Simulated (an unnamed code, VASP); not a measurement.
# MgCO2 in VASP and in the unnamed code

File INCAR:

```
SYSTEM = MgCO2
ALGO = Fast
DIPOL = 0.5 0.5 0.313
EDIFF = 1E-7
ENCUT = 520
GGA = PE
IDIPOL = 3
ISIF = 2
ISMEAR = 0
IVDW = 12
LASPH = .True.
LCHARG = .True.
LDIPOL = .True.
LELF = .True.
LREAL = .False.
LVACPOTAV = .True.
LVHAR = .True.
LWAVE = .False.
NBANDS = 17
NELM = 100
PREC = Accurate
SIGMA = 0.05
```

KPOINTS

```
k-points
0
Gamma
  9 9 1
  0 0 0
```

The input POSCAR:

```
MgCO2
1.0
    3.2945171172      0.0000000000      0.0000000000
   -1.6472585586      2.8531355167      0.0000000000
    0.0000000000      0.0000000000     19.1500000000
Mg O C
1 2 1
Direct
    0.3333333333      0.6666666667      0.2088772846
    0.6666666667      0.3333333333      0.2088772846
    0.5000000000      1.3333333333      0.3864229765
    0.5000000000      1.3333333333      0.4464751958
```

Input for the unnamed code:

```yaml
crystal:
  lattice:
    - [3.2945171172, 0.0, 0.0]
    - [-1.6472585586, 2.8531355167, 0.0]
    - [0.0, 0.0, 19.15]
  atoms:
    - { symbol: Mg, position: [0.3333333333, 0.6666666667, 0.2088772846] }
    - { symbol: O, position: [0.6666666667, 0.3333333333, 0.2088772846] }
    - { symbol: O, position: [0.5, 1.3333333333, 0.3864229765] }
    - { symbol: C, position: [0.5, 1.3333333333, 0.4464751958] }
basis:
  ecutwfc: 420
kpoints:
  mp_grid: { grid: [9, 9, 1] }
hamiltonian:
  xc: pbe
  pseudopotentials: { kind: paw, paw: { folder: soft_1 } }
  dispersion: d3bj
scf:
  occupations: { method: gaussian, width: 0.05 }
output:
  forces: true
  eigenvalues: true
efield:
  axis: 3
  dipole_correction: true
  ramp_width: 0.04
```

Alike in both runs: task single point; functional PBE; dispersion D3(BJ); k mesh 9 × 9 × 1; occupations gaussian, width 0.05 eV; no spin polarisation.

```csv
,VASP,unnamed code
version,VASP 6.6.1,unnamed code
potentials or method,"VASP PAW PBE potentials, release 64 (Mg, O, C)","scalar-relativistic, plane waves, PAW"
plane-wave cutoff (eV),520,420
valence electrons in the cell,18,26
```

|  | VASP | unnamed code | unnamed code less VASP |
| --- | --- | --- | --- |
| gap on the k mesh at the Fermi level (eV) | 1.76 | 1.82 | +0.057 |
| least direct gap on the mesh (eV) | 1.85 | 1.91 | +0.056 |
| rms of the force components (eV/Å) | 0.296 | 0.627 | +0.3306 |

Atom by atom the forces differ by 0.331 eV/Å (rms over components). One of these differences is far larger than is usual between the two programs; its cause wasn't traced. The two sets of potentials don't hold the same shells in valence.

Caveats: the standard files for N, O and F lose accuracy on very short bonds.

How long it took:

- unnamed code: 14 s of wall time on 1 thread of an Intel Xeon Platinum 8259CL (Skylake/Cascade Lake), started by `dft run input.yaml --threads 1 --pin off --max-ram 3072MiB --backend cpu --events-out ev --progress --plain --runs-dir out`.

Each time is that of a single run on a host shared with other jobs, which can slow it. A time includes anything else that the run computed. The unnamed code was a development build.
